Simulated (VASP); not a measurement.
These are LDA (Ceperley-Alder, Perdew-Zunger) with spin-orbit coupling, VASP's LDA PAW potentials (set 64) (plane waves; VASP 6.6.1) values and carry that method's errors.

VASP input:

### KPOINTS
```
Regular mesh
0
gamma
 10 10 10
```

INCAR:
```
ENCUT = 400   ! plane-wave cut-off (eV)
EDIFF = 1E-6   ! SCF stop (eV)
LMAXMIX = 6   ! l cut-off of mixed one-centre charges
SIGMA = 0.05   ! width (eV)
LREAL = .False.
ALGO = Normal   ! blocked Davidson
LWAVE = .False.
NELM = 100   ! most electronic steps
GGA_COMPAT = .False.
PREC = Accurate
ISMEAR = 0   ! Gaussian
LCHARG = .False.
LSORBIT = .True.
LASPH = .True.   ! aspherical one-centre terms
MAGMOM = 0 0 0 0 0 0
SYSTEM = CeAs
```

File POSCAR:
```
CeAs
1
    0.0000000000     2.9116679020     2.9116679020
    2.9116679020     0.0000000000     2.9116679020
    2.9116679020     2.9116679020     0.0000000000
Ce As
1 1
Direct
  0.5000000000   0.5000000000   0.5000000000
  0.0000000000   0.0000000000   0.0000000000
```

KPOINTS_OPT:
```
k-points along high-symmetry lines
8
Line-mode
Reciprocal
  0.000000   0.000000   0.000000 ! GAMMA
  0.500000   0.000000   0.500000 ! X

  0.500000   0.000000   0.500000 ! X
  0.625000   0.250000   0.625000 ! U

  0.375000   0.375000   0.750000 ! K
  0.000000   0.000000   0.000000 ! GAMMA

  0.000000   0.000000   0.000000 ! GAMMA
  0.500000   0.500000   0.500000 ! L

  0.500000   0.500000   0.500000 ! L
  0.500000   0.250000   0.750000 ! W

  0.500000   0.250000   0.750000 ! W
  0.500000   0.000000   0.500000 ! X
```

POTCAR, in this order: Ce As (LDA.64 set). Program: vasp_ncl.

The resulting files:

**OSZICAR**
```
       N       E                     dE             d eps       ncg     rms          rms(c)
DAV:   1     0.144327716476E+03    0.14433E+03   -0.60087E+03  2256   0.125E+03
DAV:   2     0.640653976438E+01   -0.13792E+03   -0.13371E+03  3176   0.264E+02
DAV:   3    -0.147823136531E+02   -0.21189E+02   -0.20554E+02  3112   0.120E+02
DAV:   4    -0.157919206619E+02   -0.10096E+01   -0.98100E+00  3872   0.244E+01
DAV:   5    -0.158755899514E+02   -0.83669E-01   -0.83057E-01  3720   0.682E+00    0.321E+02
DAV:   6    -0.162724741500E+02   -0.39688E+00   -0.18669E+01  3016   0.251E+01    0.136E+01
DAV:   7    -0.186921793774E+02   -0.24197E+01   -0.76561E+01  3256   0.805E+01    0.297E+02
DAV:   8    -0.194236463580E+02   -0.73147E+00   -0.66291E+00  3632   0.250E+01    0.210E+02
DAV:   9    -0.175822943812E+02    0.18414E+01   -0.10485E+00  3216   0.869E+00    0.157E+02
DAV:  10    -0.157612485487E+02    0.18210E+01   -0.31419E+00  3160   0.138E+01    0.443E+01
DAV:  11    -0.154979117340E+02    0.26334E+00   -0.53623E-01  4240   0.504E+00    0.265E+01
DAV:  12    -0.154633781674E+02    0.34534E-01   -0.44379E-02  3512   0.154E+00    0.253E+01
DAV:  13    -0.154139592736E+02    0.49419E-01   -0.45940E-02  4104   0.146E+00    0.166E+01
DAV:  14    -0.153743781481E+02    0.39581E-01   -0.40987E-02  3448   0.142E+00    0.144E+01
DAV:  15    -0.153213756092E+02    0.53003E-01   -0.25159E-01  3192   0.333E+00    0.402E+00
DAV:  16    -0.153227594541E+02   -0.13838E-02   -0.13010E-02  4288   0.670E-01    0.306E+00
DAV:  17    -0.153228823607E+02   -0.12291E-03   -0.79105E-02  3184   0.185E+00    0.211E+01
DAV:  18    -0.153208852510E+02    0.19971E-02   -0.47267E-02  3176   0.159E+00    0.851E+00
DAV:  19    -0.153204016236E+02    0.48363E-03   -0.25106E-03  3416   0.350E-01    0.104E+01
DAV:  20    -0.153203825961E+02    0.19028E-04   -0.19408E-04  3960   0.101E-01    0.797E+00
DAV:  21    -0.153206027209E+02   -0.22012E-03   -0.40749E-04  3336   0.148E-01    0.550E+00
DAV:  22    -0.153204654728E+02    0.13725E-03   -0.18301E-04  3312   0.105E-01    0.566E+00
DAV:  23    -0.153204018701E+02    0.63603E-04   -0.11508E-04  3256   0.746E-02    0.402E+00
DAV:  24    -0.153202529464E+02    0.14892E-03   -0.33586E-04  3320   0.150E-01    0.326E+00
DAV:  25    -0.153202269386E+02    0.26008E-04   -0.48552E-05  4280   0.645E-02    0.136E+00
DAV:  26    -0.153201863868E+02    0.40552E-04   -0.16732E-04  3336   0.109E-01    0.549E-01
DAV:  27    -0.153201849289E+02    0.14578E-05   -0.22335E-05  4128   0.323E-02    0.392E-02
DAV:  28    -0.153201846644E+02    0.26455E-06   -0.60297E-06  3256   0.176E-02
   1 F= -.15320185E+02 E0= -.15315512E+02  d E =-.934527E-02  mag=    -0.0000    -0.0000    -0.0000
       N       E                     dE             ncg
       N       E                     dE             ncg
```

OUTCAR:
```
------------------------ aborting loop because EDIFF is reached ----------------------------------------
  FORCE on cell =-STRESS in cart. coord.  units (eV):
  Direction    XX          YY          ZZ          XY          YZ          ZX
  --------------------------------------------------------------------------------------
  Total        0.1192056      0.1192056      0.1192056     -0.0000000      0.0000000     -0.0000000
  in kB        3.8685810      3.8685810      3.8685810     -0.0000000      0.0000000     -0.0000000
  external PRESSURE =       3.8685810 kB  Pullay stress =       0.0000000 kB
  volume of cell :       49.37
      direct lattice vectors                 reciprocal lattice vectors
     0.000000000  2.911667902  2.911667902    -0.171722881  0.171722881  0.171722881
     2.911667902  0.000000000  2.911667902     0.171722881 -0.171722881  0.171722881
     2.911667902  2.911667902  0.000000000     0.171722881  0.171722881 -0.171722881
  FREE ENERGIE OF THE ION-ELECTRON SYSTEM (eV)
  ---------------------------------------------------
  free  energy   TOTEN  =       -15.3201846644 eV

  energy  without entropy=      -15.3108393908  energy(sigma->0) =      -15.31551203

 Ion:    1  E_soc:     -0.7528549

 Ion:    2  E_soc:     -0.0318780
```
(Selected blocks of OUTCAR.)

**OUTCAR**
```
 val. band max:        6.6985821175   @ k =  -0.2000   0.1000   0.0000

 cond. band min:       6.7048783558   @ k =  -0.4000   0.3000   0.0000


 Fermi energy:         6.7018321944

 k-point     1 :       0.0000    0.0000    0.0000
  band No.  band energies     occupation
      1     -27.5348      1.00000
      2     -27.5348      1.00000
      3     -12.0009      1.00000
      4     -12.0009      1.00000
      5      -9.3436      1.00000
      6      -9.3436      1.00000
      7      -9.3436      1.00000
      8      -9.3436      1.00000
      9      -4.1460      1.00000
     10      -4.1460      1.00000
     11       5.6516      1.00000
     12       5.6516      1.00000
     13       5.7753      1.00000
     14       5.7753      1.00000
     15       5.7753      1.00000
     16       5.7753      1.00000
     17       6.7919      0.00545
     18       6.7919      0.00545
     19       7.2344      0.00000
     20       7.2344      0.00000
     21       7.2370      0.00000
     22       7.2370      0.00000
     23       7.2370      0.00000
     24       7.2370      0.00000

 k-point     2 :       0.1000    0.0000    0.0000
  band No.  band energies     occupation
      1     -27.5298      1.00000
      2     -27.5298      1.00000
      3     -12.0248      1.00000
      4     -12.0248      1.00000
      5      -9.4236      1.00000
      6      -9.4236      1.00000
      7      -9.3485      1.00000
      8      -9.3485      1.00000
      9      -3.9742      1.00000
     10      -3.9742      1.00000
     11       5.3555      1.00000
     12       5.3555      1.00000
     13       5.5411      1.00000
     14       5.5411      1.00000
     15       5.6019      1.00000
     16       5.6019      1.00000
     17       6.7560      0.06280
     18       6.7560      0.06280
     19       7.1285      0.00000
     20       7.1285      0.00000
     21       7.1342      0.00000
     22       7.1342      0.00000
     23       7.2318      0.00000
     24       7.2318      0.00000
...
```

The structure comes from a computed database's CeAs entry (Fm-3m); how it stands against other phases isn't given here. It was relaxed first, which changed the volume by -12 %.
